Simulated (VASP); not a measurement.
```yaml
crystal:
  lattice:
    - [1.50500, -2.60674, 0.00000]
    - [1.50500, 2.60674, 0.00000]
    - [0.00000, 0.00000, 3.26000]
  atoms:
    - { symbol: Al, position: [0.00000, 0.00000, 0.00000] }
    - { symbol: B, position: [0.33333, 0.66667, 0.50000] }
    - { symbol: B, position: [0.66667, 0.33333, 0.50000] }
```

Computed with PBEsol GGA, VASP's PBE PAW potentials (set 64) (plane waves; VASP). Numerical set-up: 400 eV cut-off, 13×13×10 Γ-centred mesh, Fermi-Dirac smearing of 0.050 eV, potentials Al B.

**Question.** Give the energies of bands 2 to 7 at the high-symmetry points, in eV from the Fermi level.

**Answer.** 
```
band      Γ       M      K       A      L      H
----  -----  ------  -----  ------  -----  -----
2     -5.14  -11.14  -9.96  -11.33  -9.55  -8.35
3     -1.63   -4.69  -9.39   -0.96  -6.93  -8.15
4     -1.63   -1.40   0.29   -0.96  -5.11  -5.24
5     -0.59    1.07   0.29    4.43  -3.98  -5.24
6      3.29    1.24   4.26    4.43   3.63  -1.64
7      3.29    3.38   4.26    6.35   4.74   8.86
```

It has no gap at this level: it comes out as a metal or semimetal.

The structure is a typed AlB2 crystal (P6/mmm). The cell was not relaxed at this level. The electron count is odd and the run is not spin-polarised, which forces a metal.
